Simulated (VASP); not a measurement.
ZrPbO₃ (space group Amm2): the band gap from VASP (plane waves, PAW) at several levels of theory. Gaps are without spin-orbit coupling. Each level names its cell: its own relaxed one, PBE's, or the starting one. A gap is the smallest over the k-mesh and a band path; hybrids may have named points in place of the path, and GW has the mesh alone.

```csv
level,band gap (eV)
PBEsol (own cell),2.59
r2SCAN (own cell),3.11
```

The cell of the PBEsol (own cell) run:

```cif
data_O6Pb2Zr2
_chemical_formula_sum 'Zr2 Pb2 O6'
_space_group_name_H-M_alt 'Amm2'
_space_group_IT_number 38
_space_group_name_Hall 'A 2 -2'
_cell_length_a 4.11843
_cell_length_b 5.86637
_cell_length_c 5.99551
_cell_angle_alpha 90.000
_cell_angle_beta 90.000
_cell_angle_gamma 90.000
loop_
_atom_site_label
_atom_site_type_symbol
_atom_site_symmetry_multiplicity
_atom_site_Wyckoff_symbol
_atom_site_fract_x
_atom_site_fract_y
_atom_site_fract_z
_atom_site_occupancy
Zr1 Zr 2 b 0.50000 0.50000 0.00802 1
Pb1 Pb 2 a 0.00000 0.00000 0.95026 1
O1 O 4 e 0.50000 0.26632 0.29555 1
O2 O 2 a 0.00000 0.00000 0.55761 1
```
(The calculation used a cell of 5 atoms; values per cell refer to that cell.)

Only levels that ran to the end are used. Left out are those held back, those with too coarse a band path, GW runs whose mesh misses a band edge, hybrids' fits of cells that aren't cubic and levels without matching references; a question may draw on a part of the rest.

The structure comes from a computed database's ZrPbO3 entry (Amm2). It is a small cell held in its symmetry, not the antiferroelectric Pbam phase that lead zirconate takes at room temperature. In PBEsol it has an unstable zone-centre phonon (71i cm⁻¹), so it is a saddle point, and the gaps are those of this cell only.
